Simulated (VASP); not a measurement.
NbSiN3:

```xyz
10
Lattice="5.2847 0.0000 0.0000 -2.6424 4.5767 0.0000 0.0000 0.0000 4.9145" Properties=species:S:1:pos:R:3 pbc="T T T"
Nb    0.0000    3.0511    3.6858
Nb    2.6424    1.5256    1.2286
Si    0.0000    0.0000    0.0000
Si    0.0000    0.0000    2.4572
N     0.0000    1.7698    1.2286
N     3.7520    0.8849    3.6858
N     1.1097    3.6918    1.2286
N     2.6424    2.8069    3.6858
N    -1.1097    3.6918    1.2286
N     1.5327    0.8849    3.6858
```

The cell was built by a generator and needn't be a form met in nature.

```yaml
Program: VASP 6.6.1
Task: relaxation of cell and atoms
Functional: PBE
Potentials_or_basis: VASP PAW PBE potentials, release 64 (Nb_sv, Si, N)
Cutoff: 520 eV
k_mesh: 3 × 3 × 3
Occupations: gaussian, width 0.15 eV
Spin: no spin polarisation
```

At the start: pressure -35.1 GPa; volume 11.89 Å³/atom.

Problem. How do energy, volume and symmetry change on relaxing?

Solution. Over 8 steps the energy falls by 771.4 meV/atom and the volume is 9.20 Å³/atom (-22.6 %); space group P6_3/mmc (No. 194, to 0.05 Å).

The path:
| step | energy change (eV) | largest force (eV/Å) | pressure (GPa) | volume (Å³) |
| --- | --- | --- | --- | --- |
| 1 | 0.0000 | 3.7241 | -35.10 | 118.86 |
| 2 | -5.9889 | 0.9358 | 49.42 | 79.37 |
| 3 | -7.1672 | 1.8793 | 7.95 | 87.85 |
| 4 | -7.1765 | 1.7407 | 10.03 | 87.24 |
| 5 | -7.3510 | 1.9660 | 10.65 | 90.47 |
| 6 | -7.6308 | 0.3352 | 9.08 | 89.06 |
| 7 | -7.6276 | 0.4155 | -8.17 | 95.17 |
| 8 | -7.7140 | 0.0553 | -0.24 | 92.02 |

Final structure:
```
Nb Si N
1.0
     4.97732    0.00000    0.00000
    -2.48866    4.31048    0.00000
     0.00000    0.00000    4.28896
Nb Si N
2 2 6
Direct
  0.33333 0.66667 0.75000
  0.66667 0.33333 0.25000
  0.00000 0.00000 0.00000
  0.00000 0.00000 0.50000
  0.17218 0.34436 0.25000
  0.82782 0.17218 0.75000
  0.65564 0.82782 0.25000
  0.82782 0.65564 0.75000
  0.17218 0.82782 0.25000
  0.34436 0.17218 0.75000
```

Caveat: the k mesh is coarse (spacing up to 0.46 Å⁻¹), so the values aren't converged; the volume moved by over 15 % at a fixed basis, so the end points are rough.

The PBE cell relaxation behind this (10 atoms in its input) needed 3 min (wall time) on one MPI rank of Intel Xeon Platinum 8488C (Sapphire Rapids). Launch command: `mpirun -np 1 vasp_std > vasp.out`. The host was shared with other jobs.
